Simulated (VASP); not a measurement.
These are PBEsol GGA, VASP's PBE PAW potentials (set 64) (plane waves; VASP 6.6.1) values and carry that method's errors. For the alloy's cell: Numerical set-up: 520 eV cut-off, 13×13×4 Γ-centred mesh, tetrahedra with Blöchl corrections, potentials Ti_sv N Hf_pv.

```csv
end member,E (eV/atom),V (Å³/atom),gap (eV)
HfN (rock salt),-11.4965,11.32,0.00
TiN (rock salt),-10.3905,9.30,0.00
```

An ordered cell with a fraction 0.25 of the second end member relaxes to

```cif
data_Hf3N4Ti
_chemical_formula_sum 'Ti1 N4 Hf3'
_space_group_name_H-M_alt 'P 1'
_space_group_IT_number 1
_cell_length_a 3.14035
_cell_length_b 3.14035
_cell_length_c 12.48771
_cell_angle_alpha 59.805
_cell_angle_beta 59.805
_cell_angle_gamma 60.000
loop_
_space_group_symop_operation_xyz
  'x, y, z'
loop_
_atom_site_label
_atom_site_type_symbol
_atom_site_fract_x
_atom_site_fract_y
_atom_site_fract_z
_atom_site_occupancy
Ti1 Ti 0.00000 0.00000 0.00000 1
N1 N 0.51021 0.51021 0.11734 1
N2 N 0.50565 0.50565 0.37076 1
N3 N 0.49435 0.49435 0.62924 1
N4 N 0.48979 0.48979 0.88266 1
Hf1 Hf 0.01120 0.01120 0.24160 1
Hf2 Hf 0.00000 0.00000 0.50000 1
Hf3 Hf 0.98880 0.98880 0.75840 1
```

Unless said otherwise, spin-orbit coupling is left out, though it shifts the bands of the heavy elements here.

Q: Estimate the mixing energy, the deviation from a linear volume and the gap.

A: Its energy is -11.2041 eV/atom, so the mixing energy is 16 meV/atom. The volume of 10.85 Å³/atom lies +0.4 % from the linear mean. The cell is without a gap at this level.
